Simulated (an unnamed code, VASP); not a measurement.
## TiO2 in two plane-wave programs

Wanted: the spread between two codes on one cell, functional and k mesh. The cell is taken from a series of runs on this material, whose earlier steps may have relaxed, scaled, displaced or heated it; both programs get it as it stands.

Program: the unnamed code. Level of theory: plane waves, with VASP 6.6.1 beside it; PBE. Results are calculated unless marked as measured.

### Step 1. Set-up

The cell holds 3 atoms: 1 Ti and 2 O. Cell: a = 2.929 Å, b = 2.974 Å, c = 28.308 Å, α = 90.0°, β = 90.0°, γ = 119.5°. Vacuum lies along c.

### Step 2. VASP: zone-centre phonons, PBE, pair 1

Second derivatives magnify differences that forces hide, and they need a tight electronic threshold.

Lines of VASP's logs that name or quote its potential files are left out.

INCAR reads:

```
SYSTEM = TiO2
PREC = Accurate
ENCUT = 600
EDIFF = 1E-08
NELM = 120
ISMEAR = 0
SIGMA = 0.01
LREAL = .FALSE.
ALGO = Normal
GGA = PE
NBANDS = 18
LASPH = .TRUE.
LORBIT = 11
LWAVE = .FALSE.
LCHARG = .FALSE.
ISIF = 2
IBRION = 8
GGA_COMPAT = .FALSE.
EFERMI = MIDGAP
NELMDL = -8
KPAR = 2
```

POSCAR reads:

```
TiO2
1.0
    2.9294873022      0.0000000000      0.0000000000
   -1.4647436511      2.5887861468      0.0000000000
    0.0000000000      0.0000000000     28.3080000000
Ti O
1 2
Direct
    0.0000000000      0.0000000000      0.3532570298
    0.3329048748      0.6658097496      0.3877904679
    0.6670951252      0.3341902504      0.3187235917
```

KPOINTS reads:

```
Automatic mesh
0
Gamma
9 9 1
0 0 0
```

Potentials, in the order of the species: Ti_sv and O (PBE family, release 64).

Started as:

```bash
$ mpirun -np 2 vasp_std
```

Numbers of over 12 decimals in the logs are rounded to 6 here.

Output:

```text
[banner, memory and clock lines left out]
running    2 mpi-ranks, on    1 nodes
 distrk:  each k-point on    1 cores,    2 groups
 distr:  one band on    1 cores,    1 groups

 POSCAR found type information on POSCAR TiO
 POSCAR found :  2 types and       3 ions
 LDA part: xc-table for (Slater+PW92), standard interpolation
 POSCAR, INCAR and KPOINTS ok, starting setup
 FFT: planning ... GRIDC
 FFT: planning ... GRID_SOFT
 FFT: planning ... GRID
 WAVECAR not read
 entering main loop
       N       E                     dE             d eps       ncg     rms          rms(c)
DAV:   1     0.242322281830E+03    0.24232E+03   -0.12315E+04  1100   0.118E+03
DAV:   2     0.379713923387E+01   -0.23853E+03   -0.22959E+03  1240   0.303E+02
DAV:   3    -0.332677857599E+02   -0.37065E+02   -0.36940E+02  1384   0.124E+02
DAV:   4    -0.346353256399E+02   -0.13675E+01   -0.13657E+01  1290   0.234E+01
DAV:   5    -0.347107620820E+02   -0.75436E-01   -0.75429E-01  1386   0.411E+00
DAV:   6    -0.347116187333E+02   -0.85665E-03   -0.85662E-03  1264   0.513E-01
DAV:   7    -0.347116589210E+02   -0.40188E-04   -0.40187E-04  1442   0.824E-02
DAV:   8    -0.347116591647E+02   -0.24366E-06   -0.24360E-06  1240   0.812E-03    0.222E+01
DAV:   9    -0.272608327579E+02    0.74508E+01   -0.49810E+01  1188   0.809E+01    0.969E+00
DAV:  10    -0.267335945268E+02    0.52724E+00   -0.13285E+01  1128   0.342E+01    0.726E+00
DAV:  11    -0.266123205805E+02    0.12127E+00   -0.29351E+00   988   0.209E+01    0.339E+00
DAV:  12    -0.265038524835E+02    0.10847E+00   -0.43263E-01  1040   0.680E+00    0.150E+00
DAV:  13    -0.264912149608E+02    0.12638E-01   -0.20251E-02  1122   0.163E+00    0.104E+00
DAV:  14    -0.264807469139E+02    0.10468E-01   -0.44303E-02  1094   0.253E+00    0.128E-01
[...]
DAV:  24    -0.264813773532E+02   -0.13766E-04   -0.61831E-07  1142   0.354E-03    0.130E-03
DAV:  25    -0.264813785482E+02   -0.11949E-05   -0.14255E-08  1170   0.106E-03    0.907E-04
DAV:  26    -0.264813808106E+02   -0.22624E-05   -0.28644E-08   906   0.168E-03    0.380E-04
DAV:  27    -0.264813808918E+02   -0.81242E-07   -0.27406E-09   848   0.724E-04    0.892E-05
DAV:  28    -0.264813812685E+02   -0.37674E-06   -0.20350E-09   690   0.294E-04    0.682E-05
DAV:  29    -0.264813812910E+02   -0.22431E-07   -0.31690E-10   772   0.206E-04    0.347E-05
DAV:  30    -0.264813813196E+02   -0.28597E-07   -0.83319E-11   612   0.154E-04    0.366E-05
DAV:  31    -0.264813813244E+02   -0.48258E-08    0.15924E-10   682   0.660E-05
   1 F= -.26481381E+02 E0= -.26481381E+02  d E =0.000000E+00
 Linear response reoptimize wavefunctions to high precision
DAV:   1    -0.264813813292E+02   -0.48467E-08    0.18601E-10   702   0.381E-05
DAV:   2    -0.264813813293E+02   -0.90949E-10    0.19591E-10   614   0.136E-05
 Linear response DOF=           6
 Linear response progress:
  Degree of freedom:   1/  6
       N       E                     dE             d eps       ncg     rms          rms(c)
RMM:   1    -0.706021040404E+00   -0.70602E+00    0.77531E+00   911   0.127E+02
RMM:   2    -0.679825859721E+00    0.26195E-01   -0.14957E-01  1513   0.370E+00    0.276E-01
RMM:   3    -0.677824034142E+00    0.20018E-02   -0.27178E-02  1801   0.101E+00    0.146E-01
RMM:   4    -0.676993014266E+00    0.83102E-03   -0.15393E-02  1892   0.511E-01    0.254E-02
RMM:   5    -0.677856796328E+00   -0.86378E-03   -0.28623E-03  2103   0.209E-01    0.232E-02
RMM:   6    -0.678793480090E+00   -0.93668E-03   -0.38189E-04  1952   0.863E-02    0.957E-03
RMM:   7    -0.679209529241E+00   -0.41605E-03   -0.14713E-04  2001   0.496E-02    0.632E-03
RMM:   8    -0.679097527517E+00    0.11200E-03   -0.52341E-05  2095   0.265E-02    0.184E-03
RMM:   9    -0.678990014390E+00    0.10751E-03   -0.34949E-05  2093   0.166E-02    0.206E-03
RMM:  10    -0.679076247746E+00   -0.86233E-04   -0.31856E-05  1972   0.107E-02    0.346E-04
RMM:  11    -0.679080717991E+00   -0.44702E-05   -0.26367E-05  2238   0.675E-03    0.365E-04
RMM:  12    -0.679084237876E+00   -0.35199E-05   -0.11385E-05  2240   0.455E-03    0.416E-04
RMM:  13    -0.679080208751E+00    0.40291E-05   -0.10805E-05  2151   0.337E-03    0.255E-04
[...]
RMM:   7    -0.100454350203E+01   -0.11953E-02   -0.14497E-04  1799   0.685E-02    0.126E-02
RMM:   8    -0.100420075557E+01    0.34275E-03   -0.55577E-05  1845   0.393E-02    0.285E-03
RMM:   9    -0.100419615924E+01    0.45963E-05   -0.22461E-05  1864   0.237E-02    0.181E-03
RMM:  10    -0.100417883421E+01    0.17325E-04   -0.14973E-05  1969   0.160E-02    0.202E-03
RMM:  11    -0.100423027987E+01   -0.51446E-04   -0.11150E-06  1942   0.987E-03    0.527E-04
RMM:  12    -0.100421384199E+01    0.16438E-04   -0.50557E-06  2031   0.684E-03    0.610E-04
RMM:  13    -0.100422089941E+01   -0.70574E-05   -0.66759E-06  2151   0.434E-03    0.353E-04
RMM:  14    -0.100423952616E+01   -0.18627E-04    0.93875E-07  1978   0.341E-03    0.379E-04
RMM:  15    -0.100423678969E+01    0.27365E-05   -0.11047E-05  2131   0.228E-03    0.141E-04
RMM:  16    -0.100422904514E+01    0.77446E-05    0.21497E-05  2061   0.172E-03    0.932E-05
RMM:  17    -0.100423235646E+01   -0.33113E-05    0.12481E-05  2202   0.119E-03    0.460E-05
RMM:  18    -0.100422862546E+01    0.37310E-05    0.55963E-05  2191   0.879E-04    0.326E-05
[...]
first order change of Fermi-energy  -0.40156E-03
 force on displaced ion       1 direction 3 :   0.000   1.173 -27.940
 Linear response progress:
  Degree of freedom:   4/  6
       N       E                     dE             d eps       ncg     rms          rms(c)
RMM:   1    -0.371599623556E+00   -0.37160E+00    0.15086E-01  3407   0.404E+00
RMM:   2    -0.356014252904E+00    0.15585E-01   -0.16560E-02  2790   0.103E+00    0.184E-01
RMM:   3    -0.358156356028E+00   -0.21421E-02   -0.44755E-03  3248   0.350E-01    0.100E-01
RMM:   4    -0.360127758571E+00   -0.19714E-02   -0.11639E-03  3187   0.207E-01    0.261E-02
RMM:   5    -0.360461868088E+00   -0.33411E-03   -0.46832E-04  3696   0.964E-02    0.679E-03
RMM:   6    -0.360464588387E+00   -0.27203E-05   -0.99099E-05  3643   0.436E-02    0.453E-03
RMM:   7    -0.360436038709E+00    0.28550E-04   -0.25000E-05  3660   0.233E-02    0.250E-03
RMM:   8    -0.360429673996E+00    0.63647E-05   -0.77289E-06  3640   0.126E-02    0.104E-03
RMM:   9    -0.360443099232E+00   -0.13425E-04   -0.42430E-06  3620   0.680E-03    0.349E-04
RMM:  10    -0.360444755142E+00   -0.16559E-05   -0.15952E-06  3756   0.379E-03    0.110E-04
RMM:  11    -0.360444511562E+00    0.24358E-06   -0.45061E-06  3746   0.215E-03    0.469E-05
RMM:  12    -0.360444197000E+00    0.31456E-06   -0.19565E-06  3783   0.131E-03    0.463E-05
RMM:  13    -0.360444209777E+00   -0.12777E-07   -0.16406E-06  3765   0.749E-04    0.198E-05
RMM:  14    -0.360444149058E+00    0.60719E-07   -0.67370E-07  3833   0.448E-04    0.147E-05
RMM:  15    -0.360444027351E+00    0.12171E-06   -0.57534E-07  3748   0.270E-04    0.927E-06
RMM:  16    -0.360443916066E+00    0.11128E-06   -0.22895E-07  3632   0.176E-04    0.108E-05
RMM:  17    -0.360443947120E+00   -0.31054E-07   -0.28632E-07  3673   0.116E-04    0.670E-06
RMM:  18    -0.360443941107E+00    0.60126E-08   -0.52123E-08  3825   0.801E-05    0.267E-06
 first order change of Fermi-energy  -0.75587E-03
 force on displaced ion       2 direction 1 :  -7.844   0.021  -0.002
 Linear response progress:
  Degree of freedom:   5/  6
       N       E                     dE             d eps       ncg     rms          rms(c)
RMM:   1    -0.371630314756E+00   -0.37163E+00    0.15311E-01  2063   0.401E+00
RMM:   2    -0.356334865969E+00    0.15295E-01   -0.16424E-02  1728   0.103E+00    0.182E-01
RMM:   3    -0.358441222746E+00   -0.21064E-02   -0.44357E-03  1991   0.346E-01    0.994E-02
RMM:   4    -0.360390229494E+00   -0.19490E-02   -0.11351E-03  1962   0.207E-01    0.269E-02
RMM:   5    -0.360684583155E+00   -0.29435E-03   -0.44746E-04  2232   0.101E-01    0.166E-02
RMM:   6    -0.360730461960E+00   -0.45879E-04   -0.99270E-05  2111   0.548E-02    0.611E-03
RMM:   7    -0.360707183421E+00    0.23279E-04   -0.40769E-05  2283   0.299E-02    0.292E-03
RMM:   8    -0.360704255859E+00    0.29276E-05   -0.10622E-05  2239   0.152E-02    0.152E-03
RMM:   9    -0.360705366344E+00   -0.11105E-05   -0.60737E-06  2259   0.842E-03    0.581E-04
RMM:  10    -0.360705746790E+00   -0.38045E-06   -0.49778E-06  2287   0.481E-03    0.443E-04
RMM:  11    -0.360704709867E+00    0.10369E-05   -0.35393E-06  2257   0.281E-03    0.125E-04
RMM:  12    -0.360704205474E+00    0.50439E-06   -0.38701E-06  2322   0.169E-03    0.106E-04
RMM:  13    -0.360703728437E+00    0.47704E-06   -0.15890E-06  2251   0.995E-04    0.250E-05
RMM:  14    -0.360703743763E+00   -0.15326E-07   -0.13657E-06  2357   0.608E-04    0.181E-05
RMM:  15    -0.360703708522E+00    0.35241E-07   -0.95588E-08  2303   0.365E-04    0.667E-06
RMM:  16    -0.360703714061E+00   -0.55387E-08   -0.26114E-07  2312   0.227E-04    0.620E-06
RMM:  17    -0.360703690122E+00    0.23939E-07   -0.84694E-08  2345   0.145E-04    0.445E-06
RMM:  18    -0.360703677451E+00    0.12671E-07   -0.13147E-07  2176   0.101E-04    0.445E-06
RMM:  19    -0.360703663563E+00    0.13887E-07    0.22871E-08  2312   0.697E-05    0.448E-06
RMM:  20    -0.360703668764E+00   -0.52011E-08    0.92259E-10  2265   0.507E-05    0.196E-06
 first order change of Fermi-energy   0.43279E+00
 force on displaced ion       2 direction 2 :  -0.000  -7.319   0.446
 Linear response progress:
  Degree of freedom:   6/  6
       N       E                     dE             d eps       ncg     rms          rms(c)
RMM:   1    -0.419645276311E+00   -0.41965E+00    0.13494E-01  2005   0.389E+00
RMM:   2    -0.402419215054E+00    0.17226E-01   -0.15086E-02  1760   0.916E-01    0.279E-01
RMM:   3    -0.403505526443E+00   -0.10863E-02   -0.26543E-03  1838   0.305E-01    0.152E-01
RMM:   4    -0.404658592293E+00   -0.11531E-02   -0.14582E-03  1755   0.240E-01    0.691E-02
RMM:   5    -0.404820041372E+00   -0.16145E-03   -0.44443E-04  1929   0.131E-01    0.274E-02
RMM:   6    -0.404622759748E+00    0.19728E-03   -0.14503E-04  2039   0.737E-02    0.115E-02
RMM:   7    -0.404580231840E+00    0.42528E-04   -0.57395E-05  2092   0.399E-02    0.113E-02
RMM:   8    -0.404466028404E+00    0.11420E-03   -0.97995E-06  1914   0.273E-02    0.411E-03
RMM:   9    -0.404488446880E+00   -0.22418E-04   -0.66162E-06  2113   0.138E-02    0.124E-03
RMM:  10    -0.404448072825E+00    0.40374E-04   -0.31026E-06  1948   0.102E-02    0.193E-03
RMM:  11    -0.404445522436E+00    0.25504E-05   -0.13740E-06  2114   0.594E-03    0.553E-04
RMM:  12    -0.404431507390E+00    0.14015E-04    0.51298E-11  2102   0.359E-03    0.216E-04
RMM:  13    -0.404429889543E+00    0.16178E-05   -0.74054E-07  2264   0.214E-03    0.286E-04
RMM:  14    -0.404429313372E+00    0.57617E-06    0.21106E-06  2174   0.128E-03    0.139E-04
[...]
RMM:  21    -0.404426615874E+00   -0.17952E-07    0.24104E-07  2206   0.687E-05    0.338E-06
RMM:  22    -0.404426596573E+00    0.19301E-07    0.48298E-07  2053   0.616E-05    0.786E-07
RMM:  23    -0.404426591366E+00    0.52067E-08    0.49690E-07  2278   0.425E-05    0.897E-07
RMM:  24    -0.404426588593E+00    0.27723E-08    0.49040E-07  2118   0.356E-05    0.496E-07
RMM:  25    -0.404426585817E+00    0.27769E-08    0.48960E-07  2160   0.314E-05    0.380E-07
RMM:  26    -0.404426588941E+00   -0.31244E-08    0.51371E-07  2073   0.294E-05    0.237E-07
RMM:  27    -0.404426588255E+00    0.68589E-09    0.40848E-07  2025   0.284E-05    0.140E-07
RMM:  28    -0.404426585603E+00    0.26516E-08    0.48568E-07  1908   0.278E-05    0.931E-08
 first order change of Fermi-energy  -0.19404E+01
 force on displaced ion       2 direction 3 :   0.000   0.454 -17.147
 Linear response finished
```

Parts of OUTCAR (step 2):

```text
ion  position               nearest neighbor table
   1  0.000  0.000  0.353-   3 1.96   2 1.96   3 1.96   2 1.96   3 1.98   2 1.98
   2  0.333  0.666  0.388-   1 1.96   1 1.96   1 1.98
   3  0.667  0.334  0.319-   1 1.96   1 1.96   1 1.98

  LATTYP: Found a base centered orthorhombic cell.
 ALAT       =     2.9294873022
 B/A-ratio  =     1.7673987833
 C/A-ratio  =     9.6631243217

 Subroutine GETGRP returns: Found  4 space group operations
 (whereof  2 operations were pure point group operations)

The static configuration has the point symmetry C_1h.
 The point group associated with its full space group is C_2h.

 Found     25 irreducible k-points:

   k-points           NKPTS =     25   k-points in BZ     NKDIM =     25   number of bands    NBANDS=     18

   dimension x,y,z NGX =    24 NGY =   24 NGZ =  240
   dimension x,y,z NGXF=    48 NGYF=   48 NGZF=  480

   ENCUT  =  600.0 eV  44.10 Ry    6.64 a.u.   5.85  5.94 56.54*2*pi/ulx,y,z

   NELECT =      24.0000    total number of electrons

 k-points in reciprocal lattice and weights: Automatic mesh
   0.00000000  0.00000000  0.00000000       0.012
   0.11111111 -0.00000000  0.00000000       0.049
   0.22222222 -0.00000000  0.00000000       0.049
   0.33333333  0.00000000  0.00000000       0.049
   0.44444444 -0.00000000  0.00000000       0.049
   0.00000000  0.11111111  0.00000000       0.025
   0.11111111  0.11111111  0.00000000       0.049
   0.22222222  0.11111111  0.00000000       0.049
   0.33333333  0.11111111  0.00000000       0.049
[...]
0.00000000  0.44444444  0.00000000       0.025
   0.11111111  0.44444444  0.00000000       0.025

 average (electrostatic) potential at core
       1 -86.9255       2 -80.1221       3 -80.1221

  Total        1.7938531      0.5173433      0.0238241      0.0000000     -0.0089021      0.0000000
  in kB       13.3875303      3.8609346      0.1777993      0.0000000     -0.0664367      0.0000000
  external PRESSURE =       5.8087547 kB  Pullay stress =       0.0000000 kB

  energy-cutoff  :      600.00
  volume of cell :      214.68
      direct lattice vectors                 reciprocal lattice vectors
     2.929487302  0.000000000  0.000000000     0.341356660  0.193140712  0.000000000
    -1.464743651  2.588786147  0.000000000     0.000000000  0.386281424  0.000000000
     0.000000000  0.000000000 28.308000000     0.000000000  0.000000000  0.035325703

 POSITION                                       TOTAL-FORCE (eV/Angst)
 -----------------------------------------------------------------------------------
      0.00000      0.00000     10.00000         0.000000      0.000000      0.000000
      0.00000      1.72364     10.97757         0.000000     -0.004539      0.055532
      1.46474      0.86515      9.02243         0.000000      0.004539     -0.055532
 -----------------------------------------------------------------------------------
    total drift:                               -0.000000      0.000001      0.000020

 Eigenvectors and eigenvalues of the dynamical matrix
 ----------------------------------------------------

   1 f  =   18.892092 THz   118.702517 2PiTHz  630.172366 cm-1    78.131380 meV
             X         Y         Z           dx          dy          dz
      0.000000  0.000000 10.000000    -0.000000    0.028396   -0.632096
      0.000000  1.723639 10.977573    -0.000000   -0.024307    0.547022
      1.464744  0.865147  9.022427     0.000000   -0.024307    0.547022

   2 f  =   17.619434 THz   110.706172 2PiTHz  587.721072 cm-1    72.868093 meV
             X         Y         Z           dx          dy          dz
      0.000000  0.000000 10.000000    -0.000000   -0.000000    0.000000
      0.000000  1.723639 10.977573    -0.000000   -0.034089    0.706285
      1.464744  0.865147  9.022427     0.000000    0.034089   -0.706285

   3 f  =   14.870191 THz    93.432164 2PiTHz  496.016170 cm-1    61.498140 meV
             X         Y         Z           dx          dy          dz
      0.000000  0.000000 10.000000     0.000000   -0.000000    0.000000
      0.000000  1.723639 10.977573    -0.707107    0.000000   -0.000000
      1.464744  0.865147  9.022427     0.707107   -0.000000    0.000000

   4 f  =   14.498951 THz    91.099599 2PiTHz  483.632963 cm-1    59.962818 meV
             X         Y         Z           dx          dy          dz
      0.000000  0.000000 10.000000     0.000000   -0.000000   -0.000000
      0.000000  1.723639 10.977573    -0.000000   -0.706285   -0.034089
      1.464744  0.865147  9.022427     0.000000    0.706285    0.034089

   5 f  =    5.557912 THz    34.921391 2PiTHz  185.391989 cm-1    22.985667 meV
             X         Y         Z           dx          dy          dz
      0.000000  0.000000 10.000000     0.633141    0.000000   -0.000000
      0.000000  1.723639 10.977573    -0.547326   -0.000000   -0.000000
      1.464744  0.865147  9.022427    -0.547326   -0.000000   -0.000000

   6 f  =    4.611816 THz    28.976892 2PiTHz  153.833612 cm-1    19.072928 meV
             X         Y         Z           dx          dy          dz
      0.000000  0.000000 10.000000     0.000000   -0.632067   -0.028060
      0.000000  1.723639 10.977573    -0.000000    0.547039    0.024502
      1.464744  0.865147  9.022427    -0.000000    0.547039    0.024502

   7 f/i=    0.000424 THz     0.002662 2PiTHz    0.014132 cm-1     0.001752 meV
             X         Y         Z           dx          dy          dz
      0.000000  0.000000 10.000000     0.000000    0.579954   -0.512951
      0.000000  1.723639 10.977573     0.000000    0.335175   -0.296522
      1.464744  0.865147  9.022427     0.000000    0.335175   -0.296522

   8 f/i=    0.001512 THz     0.009501 2PiTHz    0.050437 cm-1     0.006253 meV
             X         Y         Z           dx          dy          dz
      0.000000  0.000000 10.000000     0.774036   -0.000000    0.000000
      0.000000  1.723639 10.977573     0.447698   -0.000000    0.000000
      1.464744  0.865147  9.022427     0.447698   -0.000000    0.000000

   9 f/i=    0.006789 THz     0.042655 2PiTHz    0.226451 cm-1     0.028076 meV
             X         Y         Z           dx          dy          dz
      0.000000  0.000000 10.000000    -0.000000    0.513165    0.580128
      0.000000  1.723639 10.977573    -0.000000    0.296337    0.335024
      1.464744  0.865147  9.022427    -0.000000    0.296337    0.335024

 ELASTIC MODULI CONTR FROM IONIC RELAXATION (kBar)
 Direction    XX          YY          ZZ          XY          YZ          ZX
 --------------------------------------------------------------------------------
 XX        -124.8140   -114.4704   -185.2576      0.0000     31.1218     -0.0000
 YY        -114.4704   -113.7763   -179.6712      0.0000     -9.0167     -0.0000
 ZZ        -185.2576   -179.6712   -285.8205      0.0000      4.4730     -0.0000
 XY           0.0000      0.0000      0.0000     -3.5080     -0.0000     28.2448
 YZ          31.1218     -9.0167      4.4730     -0.0000   -168.2069      0.0000
 ZX          -0.0000     -0.0000     -0.0000     28.2448      0.0000   -227.4111
 --------------------------------------------------------------------------------
```

This run has no spin polarisation, so a moment on Ti, if there is one, isn't seen.

(Continued in part 2 of 3.)

[Lines on the potential files, build, host, timing and source positions are cut from VASP's logs without a mark.]

[Logs are printed without paths, hosts, clocks, repeated set-up lines and the standing remarks that a program may print on its own settings, such as how far it seeks lower states.]

[Hosts, paths, dates, database ids (printed as entryN), source tags and the programs' standing remarks are cut or masked in the printed files.]

[VASP runs that did not converge can be left out without a line of their own.]
